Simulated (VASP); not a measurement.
# Which magnetic order does linear W chain, spacing 2.521 A take?

Aim: compare collinear orders of linear W chain, spacing 2.521 A.

Main program and level: VASP 6.6.1; PBE, spin-polarised from a ferromagnetic start; plane waves and PAW (W), in the first sound run; inputs show where later runs differ.

Report form: the programs' logs are mostly left out.

## Step 1: Set-up

The cell holds 2 atoms: 2 W. Its edges and angles: a = 12.000 Å, b = 12.000 Å, c = 5.042 Å, α = 90.0°, β = 90.0°, γ = 90.0°. It derives from W (linear W chain, spacing 2.521 A), repeated 1×1×2. model lattice. Vacuum lies along a and b. The structure's axis is c.

As a file:

```cif
data_structure
_symmetry_space_group_name_H-M 'P 1'
_symmetry_Int_Tables_number 1
_cell_length_a 12.0000
_cell_length_b 12.0000
_cell_length_c 5.0420
_cell_angle_alpha 90.000
_cell_angle_beta 90.000
_cell_angle_gamma 90.000
_cell_volume 726.05
loop_
_atom_site_label
_atom_site_type_symbol
_atom_site_fract_x
_atom_site_fract_y
_atom_site_fract_z
_atom_site_occupancy
W1 W 0.50000 0.50000 0.00000 1
W2 W 0.50000 0.50000 0.50000 1
```

## Step 2: Relax in the ferromagnetic state

All later runs share one geometry, relaxed here from a start with parallel moments.

File INCAR:

```
SYSTEM = W
PREC = Normal
ENCUT = 350
EDIFF = 1E-05
NELM = 120
ISMEAR = 1
SIGMA = 0.05
LREAL = .FALSE.
ALGO = Normal
GGA = PE
NBANDS = 15
ISPIN = 2
MAGMOM = 1 1
LASPH = .TRUE.
LMAXMIX = 4
LORBIT = 11
LWAVE = .FALSE.
LCHARG = .FALSE.
NCORE = 2
IBRION = 2
NSW = 30
ISIF = 2
EDIFFG = -0.02
POTIM = 0.4
MAXMIX = 40
```

File POSCAR:

```
W
1.0
   12.0000000000      0.0000000000      0.0000000000
    0.0000000000     12.0000000000      0.0000000000
    0.0000000000      0.0000000000      5.0420000000
W
2
Direct
    0.5000000000      0.5000000000      0.0000000000
    0.5000000000      0.5000000000      0.5000000000
```

File KPOINTS:

```
Automatic mesh
0
Gamma
1 1 8
0 0 0
```

PAW data sets: W (PBE family, release 64).

On the command line:

```console
> mpirun -np 2 vasp_std
```

Wall time 34 s (2 MPI ranks of AMD EPYC 7R43, shared host); peak memory 0.4 GiB.

The data set W keeps the semicore shell frozen, which is cheaper and a little less accurate. The run keeps the 16 symmetry operations of its start, so it cannot find a distortion of lower symmetry.

The forces vanish from the start, and no atom moves.

This step gave:

* electronic cycles: 23
* electrons: 12
* free energy (TOTEN): -13.70 eV
* energy at zero smearing: -13.70 eV
* Fermi energy: -4.112 eV
* moment of the cell, from the last line of the log: 1.516 μB
* metallic: yes

Spin moment in the PAW sphere by atom:

| atom | spin moment in the PAW sphere (μB) |
| --- | --- |
| W1 | 0.628 |
| W2 | 0.628 |

The start already met the threshold, so nothing moved.

## Step 3: Magnetic order, start order fm, signs ++

This step: PBE, spin-polarised, from parallel moments; plane waves and PAW (W) (VASP 6.6.1).

Each run starts from other signs of the moments at the same geometry and cutoff; gentle mixing helps it keep them. Any wave vector in a name is a fraction of the reciprocal vectors of the first cell as typed.

File INCAR:

```
SYSTEM = W
PREC = Normal
ENCUT = 350
EDIFF = 1E-06
NELM = 150
ISMEAR = 1
SIGMA = 0.05
LREAL = .FALSE.
ALGO = Normal
GGA = PE
NBANDS = 15
ISPIN = 2
MAGMOM = 1 1
LASPH = .TRUE.
LMAXMIX = 4
LORBIT = 11
LWAVE = .FALSE.
LCHARG = .TRUE.
NCORE = 2
AMIX = 0.2
BMIX = 1E-04
AMIX_MAG = 0.8
BMIX_MAG = 1E-04
```

POSCAR is that of step 2.

KPOINTS is that of step 2.

On the command line:

```console
> mpirun -np 2 vasp_std
```

Run time: 34 s. Hardware: 2 MPI ranks; peak memory 0.38 GiB.

This step gave:

```yaml
electronic_cycles: 18
```

Spin density in the ca plane at fractional y = 0.500, with atoms of W within 0.2 Å of it.

Ten even steps from '_' (-0.01 e/Å³) to '@' (0.17 e/Å³), each cell a mean:
```
____________________________
____________________________
____________________________
____________________________
____________________________
____________________________
____________________________
____________________________
......____..........____....
==::..__....--==::..__....--
@@==..____::##@@==..____::##
@@::________++@@::________++
@@--______..**@@--______..**
%%==..____::**%%==..____::**
::....__....::::....__....::
....________......________..
____________________________
____________________________
____________________________
____________________________
____________________________
____________________________
____________________________
____________________________
```
Columns run along c (5.0 Å), rows up along a (12.0 Å). Atoms in or near the plane, at fractional coordinates: W at (0.00, 0.50), W at (0.50, 0.50).

Valence density in the ca plane at fractional y = 0.500, with atoms of W within 0.2 Å of it. It is the smooth field of the valence electrons, not physical close to the nuclei.

Ten even steps from '_' (0.00 e/Å³) to '@' (0.83 e/Å³), each cell a mean:
```
____________________________
____________________________
____________________________
____________________________
____________________________
____________________________
____________________________
____________________________
____________________________
::::::....::::::::::....::::
****++====++******++====++**
@@%%##++**##@@@@%%##++**##@@
%%%%**++++##%%%%%%**++++##%%
++==------==++++==------==++
............................
____________________________
____________________________
____________________________
____________________________
____________________________
____________________________
____________________________
____________________________
____________________________
```
Columns run along c (5.0 Å), rows up along a (12.0 Å). Atoms in or near the plane, at fractional coordinates: W at (0.00, 0.50), W at (0.50, 0.50).

The largest moment at the end is 0.63 μB, and the moments of the cell sum to 1.52 μB.

## Step 4: Magnetic order, start order AFM 1, signs +-

This step: PBE, spin-polarised, from moments of both signs; plane waves and PAW (W) (VASP 6.6.1).

INCAR: that of step 3 with these lines changed.

```diff
@@ -12,3 +12,3 @@
 ISPIN = 2
-MAGMOM = 1 1
+MAGMOM = 1 -1
 LASPH = .TRUE.
```

POSCAR is that of step 3.

KPOINTS is that of step 3.

On the command line:

```console
> mpirun -np 2 vasp_std
```

Elapsed: 44 s, on 2 MPI ranks; peak memory 0.4 GiB.

Numbers from this step:

- electronic cycles: 25
- free energy (TOTEN): -13.71 eV
- energy at zero smearing: -13.71 eV
- Fermi energy: -4.202 eV

Spin moment in the PAW sphere by atom:

| atom | spin moment in the PAW sphere (μB) |
| --- | --- |
| W1 | -0.0030 |
| W2 | 0.0030 |

Valence density in the ca plane at fractional y = 0.500, with atoms of W within 0.2 Å of it. It is the smooth field of the valence electrons, not physical close to the nuclei.

Values in e/Å³, 24 rows by 14 columns, each cell a mean:
```
0.00 0.00 0.00 0.00 0.00 0.00 0.00 0.00 0.00 0.00 0.00 0.00 0.00 0.00
0.00 0.00 0.00 0.00 0.00 0.00 0.00 0.00 0.00 0.00 0.00 0.00 0.00 0.00
0.00 0.00 0.00 0.00 0.00 0.00 0.00 0.00 0.00 0.00 0.00 0.00 0.00 0.00
0.00 0.00 0.00 0.00 0.00 0.00 0.00 0.00 0.00 0.00 0.00 0.00 0.00 0.00
0.00 0.00 0.00 0.00 0.00 0.00 0.00 0.00 0.00 0.00 0.00 0.00 0.00 0.00
0.00 0.00 0.00 0.00 0.00 0.00 0.00 0.00 0.00 0.00 0.00 0.00 0.00 0.00
0.00 0.00 0.00 0.00 0.00 0.00 0.00 0.00 0.00 0.00 0.00 0.00 0.00 0.00
0.02 0.02 0.02 0.02 0.02 0.02 0.02 0.02 0.02 0.02 0.02 0.02 0.02 0.02
0.07 0.06 0.06 0.06 0.06 0.06 0.07 0.07 0.06 0.06 0.06 0.06 0.06 0.07
0.22 0.20 0.18 0.16 0.17 0.19 0.21 0.22 0.20 0.18 0.16 0.17 0.19 0.21
0.56 0.54 0.44 0.35 0.38 0.49 0.56 0.56 0.54 0.44 0.35 0.38 0.49 0.56
0.82 0.70 0.61 0.50 0.54 0.66 0.75 0.82 0.70 0.61 0.50 0.54 0.66 0.75
0.72 0.67 0.56 0.45 0.49 0.62 0.69 0.72 0.67 0.56 0.45 0.49 0.62 0.69
0.42 0.40 0.32 0.27 0.29 0.36 0.42 0.42 0.40 0.32 0.27 0.29 0.36 0.42
0.13 0.13 0.12 0.11 0.11 0.12 0.13 0.13 0.13 0.12 0.11 0.11 0.12 0.13
0.04 0.04 0.04 0.04 0.04 0.04 0.04 0.04 0.04 0.04 0.04 0.04 0.04 0.04
0.01 0.01 0.01 0.01 0.01 0.01 0.01 0.01 0.01 0.01 0.01 0.01 0.01 0.01
0.00 0.00 0.00 0.00 0.00 0.00 0.00 0.00 0.00 0.00 0.00 0.00 0.00 0.00
0.00 0.00 0.00 0.00 0.00 0.00 0.00 0.00 0.00 0.00 0.00 0.00 0.00 0.00
0.00 0.00 0.00 0.00 0.00 0.00 0.00 0.00 0.00 0.00 0.00 0.00 0.00 0.00
0.00 0.00 0.00 0.00 0.00 0.00 0.00 0.00 0.00 0.00 0.00 0.00 0.00 0.00
0.00 0.00 0.00 0.00 0.00 0.00 0.00 0.00 0.00 0.00 0.00 0.00 0.00 0.00
0.00 0.00 0.00 0.00 0.00 0.00 0.00 0.00 0.00 0.00 0.00 0.00 0.00 0.00
0.00 0.00 0.00 0.00 0.00 0.00 0.00 0.00 0.00 0.00 0.00 0.00 0.00 0.00
```
Columns run along c (5.0 Å), rows up along a (12.0 Å). Atoms in or near the plane, at fractional coordinates: W at (0.00, 0.50), W at (0.50, 0.50).

The largest moment at the end is 0.00 μB, and the moments of the cell sum to 0.00 μB.

## Step 5: No spin polarisation

This step: PBE; plane waves and PAW (W) (VASP 6.6.1).

A run without spin shows what magnetism as such gains.

INCAR: that of step 4 with these lines changed.

```diff
@@ -10,10 +10,7 @@
 GGA = PE
-NBANDS = 15
-ISPIN = 2
-MAGMOM = 1 -1
+NBANDS = 12
 LASPH = .TRUE.
-LMAXMIX = 4
 LORBIT = 11
 LWAVE = .FALSE.
-LCHARG = .TRUE.
+LCHARG = .FALSE.
 NCORE = 2
```

POSCAR is that of step 4.

KPOINTS is that of step 4.

On the command line:

```console
> mpirun -np 2 vasp_std
```

Elapsed: 18 s, on 2 MPI ranks; peak memory 0.31 GiB; 35 s of CPU time.

Numbers from this step:

| Item | Value |
| --- | --- |
| electronic cycles | 19 |
| Fermi energy | -4.204 eV |

Energy at zero smearing: -13.70763 eV.

## Step 6: Summary

This step: collinear magnetic orders, PBE; plane waves and PAW (VASP 6.6.1).

This step runs nothing: it gathers the runs above.

This step gave:

- mean moment in the lowest run: 0 μB

Orders, by row:

| order | signs | energy above the lowest (meV/magnetic atom) | total moment (μB) | mean moment on carriers (μB) | gap on the mesh (eV) | signs at the end, of the atoms given a moment |
| --- | --- | --- | --- | --- | --- | --- |
| fm | ++ | 4.29 | 1.516 | 0.628 | 0 | ++ |
| afm 1 | +- | 0 | 0 | 0.003 | 0 | 00 |
| nm |  | 0 | 0 | 0 | 0 | - |

## Step 7: Magnetic order, other settings

This step: PBE, spin-polarised, from parallel moments; plane waves and PAW (W) (VASP 6.6.1).

The run is repeated with some settings moved, to see what they change.

File INCAR:

```
SYSTEM = W
PREC = Normal
ENCUT = 350
EDIFF = 1E-05
NELM = 120
ISMEAR = 1
SIGMA = 0.05
LREAL = .FALSE.
ALGO = Fast
GGA = PE
NBANDS = 15
ISPIN = 2
MAGMOM = 1 1
LASPH = .TRUE.
LMAXMIX = 4
LORBIT = 11
LWAVE = .FALSE.
LCHARG = .FALSE.
NCORE = 2
NELECT = 11
```

POSCAR is that of step 5.

KPOINTS is that of step 5.

On the command line:

```console
> mpirun -np 2 vasp_std
```

Wall time 74 s (2 MPI ranks); peak memory 0.41 GiB; 2.4 min of CPU time.

Settings moved on purpose: NELECT = 11. The run ended without an error; the comparison shows what it cost.

Against the run that it repeats, EDIFF, ALGO and AMIX also differ.

Side by side:

| quantity | this run | the run it repeats | difference |
| --- | --- | --- | --- |
| energy at zero smearing (eV) | -8.0013 | -13.699 | 5.70 |
| free energy (TOTEN) (eV) | -8.0009 | -13.698 | 5.70 |
| Fermi energy (eV) | -7.6685 | -4.1122 | -3.56 |
| moment of the cell, from the last line of the log (μB) | 4.4956 | 1.5159 | 2.98 |
| electronic cycles | 35 | 18 | 17 |

One result that differs is the moment of the cell, from the last line of the log, 4.50 μB against 1.52 μB.

## Step 8: Outcome

```
mean moment in the lowest run : 0 μB
```

**Reading.** The lowest run started as afm 1 and holds 0.00 μB on average over the atoms that were given a moment; the next state, from fm, lies 4.3 meV a magnetic atom higher. The starts afm 1 and nm ended within 0.5 meV of each other, with moments of like size, so they probably reached one state. The lowest state carries next to no moment. The starts afm 1 ended with other signs than typed, or lost moments. Only these collinear orders were tried, and their comparison leaves spin-orbit coupling out.

[Lines on the potential files, build, host, timing and source positions are cut from VASP's logs without a mark.]

[Logs are printed without paths, hosts, clocks, repeated set-up lines and the standing remarks that a program may print on its own settings, such as how far it seeks lower states.]

[Hosts, paths, dates, database ids (printed as entryN), source tags and the programs' standing remarks are cut or masked in the printed files.]

[Runs that stopped without an error message from VASP are left out.]

[In band tables of VASP the shares of atoms and orbitals are scaled to a sum of 1 inside the atoms' spheres.]
